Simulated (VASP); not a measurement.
The input files of a VASP run:

KPOINTS:
```
Automatic mesh
0
Gamma
7 7 4
0 0 0
```

### POSCAR
```
TiSe2
1
    1.8054170020    -3.1270564258     0.0000000000
    1.8054027306     3.1270045688     0.0000000000
    0.0000000000     0.0000000000     6.1302580964
Ti Se
1 2
Direct
  0.0000000000   0.0000000000   0.0000000000
  0.3333330000   0.6666670000   0.2550000000
  0.6666670000   0.3333330000   0.7450000000
```

INCAR:
```
SYSTEM = TiSe2
PREC = Accurate
ENCUT = 400
EDIFF = 1E-6
NELM = 100
ALGO = Normal
LREAL = .FALSE.
LASPH = .TRUE.
ISMEAR = 1
SIGMA = 0.1
GGA = PE
LMAXMIX = 4
LWAVE = .FALSE.
LCHARG = .FALSE.
ISIF = 2
```

POTCAR, in this order: Ti_sv Se (PBE.64 set). Program: vasp_std.

Task: One choice in this input is risky. Which, and does it do harm here?

Result: The risk: the lattice vectors carry noise near SYMPREC. Here it does no harm: the run (PBE GGA, plane waves, VASP's PBE PAW potentials (set 64)) converges to the same energy and pressure as with the safe setting.
### OSZICAR
```
       N       E                     dE             d eps       ncg     rms          rms(c)
DAV:   1     0.172724089205E+03    0.17272E+03   -0.10197E+04  1920   0.122E+03
DAV:   2    -0.415032299256E+01   -0.17687E+03   -0.17534E+03  2080   0.328E+02
DAV:   3    -0.211709441512E+02   -0.17021E+02   -0.16668E+02  3024   0.948E+01
DAV:   4    -0.215607202550E+02   -0.38978E+00   -0.38962E+00  2320   0.148E+01
DAV:   5    -0.215788042062E+02   -0.18084E-01   -0.18083E-01  3120   0.260E+00    0.121E+01
DAV:   6    -0.202515758426E+02    0.13272E+01   -0.55561E+01  2720   0.494E+01    0.136E+01
DAV:   7    -0.186066150528E+02    0.16450E+01   -0.42194E+01  2776   0.396E+01    0.534E+00
DAV:   8    -0.181949907000E+02    0.41162E+00   -0.50690E+00  2424   0.158E+01    0.219E+00
DAV:   9    -0.181467544171E+02    0.48236E-01   -0.33478E-01  2344   0.422E+00    0.640E-01
DAV:  10    -0.181465008887E+02    0.25353E-03   -0.48194E-02  2560   0.156E+00    0.287E-01
DAV:  11    -0.181476314797E+02   -0.11306E-02   -0.33411E-02  2624   0.112E+00    0.298E-01
DAV:  12    -0.181460314147E+02    0.16001E-02   -0.84922E-03  2688   0.580E-01    0.527E-02
DAV:  13    -0.181460371790E+02   -0.57643E-05   -0.84074E-05  1992   0.715E-02    0.338E-02
DAV:  14    -0.181460172272E+02    0.19952E-04   -0.10929E-04  2960   0.524E-02    0.794E-03
DAV:  15    -0.181460171170E+02    0.11026E-06   -0.83205E-06  2280   0.173E-02
   1 F= -.18146017E+02 E0= -.18146108E+02  d E =0.272555E-03
```

The compound is TiSe2 in the 1T layered structure. The cell was not relaxed at this level.
